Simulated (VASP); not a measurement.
```
CELL_PARAMETERS angstrom
      4.09356     0.00000     0.00000
     -2.04678     3.54513     0.00000
      0.00000     0.00000     6.75412
ATOMIC_POSITIONS crystal
  Mg 0.00000 0.00000 0.00000
  Al 0.66667 0.33333 0.36759
  Al 0.33333 0.66667 0.63241
  Ge 0.66667 0.33333 0.75695
  Ge 0.33333 0.66667 0.24305
```

The base run (VASP): PBE GGA, plane waves, VASP's PBE PAW potentials (set 64). Numerical set-up: 400 eV cut-off, 8×8×4 Γ-centred mesh, first-order Methfessel-Paxton smearing of 0.10 eV, potentials Mg Al Ge_d.

One setting is varied; ΔE counts from the most expensive setting. The base run took about 30 core-seconds. Costs are core time on shared hosts, one run each; read them as rough ratios.

The pressure holds a Pulay error from the finite basis, which need not fall steadily from one cut-off to the next.

```csv
setting,cost over the base run,electronic steps,ΔE (meV/atom),pressure (GPa)
ENCUT = 250,…,13,…,…
ENCUT = 350,within a factor of 2,13,-0.1,1.94
ENCUT = 500,within a factor of 2,13,0.1,1.94
base run,reference,13,0.2,1.81
ENCUT = 550,within a factor of 2,13,0.0,1.98
ENCUT = 700,within a factor of 2,13,0.0,1.96
ENCUT = 600,within a factor of 2,13,0.0,1.97
ENCUT = 650,within a factor of 2,13,0.0,1.96
```

Q: What belongs in the gaps?

A: 
- ENCUT = 250, cost over the base run: about 1/3
- ENCUT = 250, ΔE (meV/atom): 39.6
- ENCUT = 250, pressure (GPa): -6.94

Left out are runs that failed, have no time on record or changed the cell.

The structure comes from a computed database's Al2MgGe2 entry (P-3m1); how it stands against other phases isn't given here. The cell was not relaxed at this level.
